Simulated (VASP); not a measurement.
OSZICAR of a VASP run on Ga:

**OSZICAR**
```
       N       E                     dE             d eps       ncg     rms           ort
SDA:   1    -0.857988588529E+01   -0.85799E+01    0.00000E+00    11   0.133E+00   0.000E+00
CGA:   2    -0.859865168354E+01   -0.18766E-01   -0.18713E-01    11   0.383E-01  -0.152E-02
CGA:   3    -0.860773170294E+01   -0.90800E-02   -0.90665E-02    11   0.915E-02   0.334E-03
CGA:   4    -0.861037413083E+01   -0.26424E-02   -0.26693E-02    11   0.252E-02  -0.296E-03
CGA:   5    -0.861098637250E+01   -0.61224E-03   -0.60952E-03    11   0.411E-03   0.684E-04
CGA:   6    -0.861107639899E+01   -0.90026E-04   -0.89950E-04    11   0.842E-04   0.780E-04
SDA:   7    -0.861110901430E+01   -0.32615E-04   -0.41083E-04    11   0.686E-04  -0.409E-04
SDA:   8    -0.861111483590E+01   -0.58216E-05   -0.84134E-05    11   0.114E-04   0.232E-04
CGA:   9    -0.861111787381E+01   -0.30379E-05   -0.29475E-05    11   0.186E-05   0.211E-05
CGA:  10    -0.861111895782E+01   -0.10840E-05   -0.79596E-06    11   0.643E-06   0.256E-06
 trl  11    -0.861111883745E+01    0.12037E-06   -0.87213E-07    11   0.732E-06   0.607E-06
SDA:  12    -0.861111880052E+01    0.15731E-06   -0.87213E-07    11   0.406E-06   0.543E-06
   1 F= -.86111188E+01 E0= -.86111188E+01  d E =-.428561E-12  mag=     1.0000
```

### Question
Which electronic solver shows in the log?

### Answer
It is all-band conjugate gradients (CGA; ALGO = All or Conjugate), with steepest-descent steps (SDA) at the start and again later. The INCAR had ALGO = All.

### Question
How was spin treated?

### Answer
Collinear spin (ISPIN = 2): the summary line carries one mag value, 1.00 μB in the cell.

### Question
Can the final energy be trusted as converged?

### Answer
Self-consistency was reached. It stopped with EDIFF = 1E-6, NELM = 200 (r2SCAN meta-GGA, plane waves, VASP's PBE PAW potentials (set 64)).

The cell is a free atom in a box. The total moment is imposed (NUPDOWN = 1) and matches the one unpaired electron of gallium's 4s²4p¹ ground state.
